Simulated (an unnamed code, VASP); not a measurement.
# TeWSe in VASP and in the unnamed code

```
W Se Te
1.0
     3.33821    0.00000    0.00000
    -1.66911    2.89098    0.00000
     0.00000    0.00000   32.00000
W Se Te
1 1 1
Direct
  0.00000 0.00000 0.50335
  0.33333 0.66667 0.55510
  0.66667 0.33333 0.44155
```

The cell was built by a generator and needn't be a form met in nature.

Alike in both runs: functional PBE; dispersion D3(BJ); k mesh 6 × 6 × 1; occupations gaussian, width 0.1 eV; no spin polarisation.

The unnamed code relaxed the structure, and its values are those at the end. VASP's run is a single point on that final structure, the one shown.

|  | VASP | unnamed code |
| --- | --- | --- |
| version | VASP 6.6.1 | unnamed code |
| potentials or method | VASP PAW PBE potentials, release 64 (W_sv, Se, Te) | scalar-relativistic, plane waves, PAW |
| plane-wave cutoff (eV) | 520 | 420 |
| valence electrons in the cell | 26 | 46 |

|  | VASP | unnamed code | unnamed code less VASP |
| --- | --- | --- | --- |
| gap on the k mesh at the Fermi level (eV) | 0.30 | 0.30 | +0.001 |
| least direct gap on the mesh (eV) | 0.58 | 0.58 | +0.001 |
| rms of the force components (eV/Å) | 0.016 | 0.000 | -0.0156 |

The two sets of potentials don't hold the same shells in valence. The unnamed code warned: «dispersion_switch_in_reach».

Caveats: spin-orbit coupling is left out, which moves the levels of the heavy elements. Expect the measured gap to be larger: semilocal functionals such as PBE lack the derivative discontinuity.

How long it took:

|  | VASP | unnamed code |
| --- | --- | --- |
| wall time | not given | 83 s |
| run on | 1 core | 1 thread |
| processor | Intel Xeon Platinum 8259CL (Skylake/Cascade Lake) | Arm Neoverse V2 |
| launch command | `mpirun -np 1 vasp_std > vasp.out` | `dft run input.yaml --threads 1 --pin off --max-ram 3072MiB --backend cpu --events-out ev --progress --plain --runs-dir out` |

Each run was timed once on a host shared with other jobs, which can slow it. The unnamed code's time covers its whole relaxation, of 10 steps. The unnamed code was a development build. These times show the scale of the cost.
